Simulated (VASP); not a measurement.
A neutral P vacancy in AlP (zinc blende) against the size of the supercell and its k-mesh, ions relaxed at a fixed lattice constant. The vacancy kept its tetrahedral symmetry, so the Jahn–Teller distortion expected for its single electron in a threefold level is missing and could lower the energy. The chemical potential of P still has to be added. Calculation: PBE GGA, VASP's PBE PAW potentials (set 64) (plane waves; VASP).

Cells with an even electron count and no magnetic element ran without spin.

```csv
perfect cell and k-mesh,host energy (eV/atom),E(vacancy cell) − E(host cell) (eV)
"8 atoms, 1×1×1",-4.3022,5.09
"8 atoms, 4×4×4",-5.1881,9.46
"16 atoms, 1×1×1",-4.2910,3.83
"16 atoms, 3×3×3",-5.1845,9.40
"54 atoms, 1×1×1",-5.0045,8.60
"54 atoms, 2×2×2",-5.1850,9.53
"64 atoms, 1×1×1",-5.1386,9.06
"64 atoms, 2×2×2",-5.1883,9.74
"128 atoms, 2×2×2",-5.1887,9.73
```

The values span 5.91 eV; the largest cell with a k-mesh is the most reliable.

Runs of the series that failed, ran out of time, didn't relax or are held back are left out.
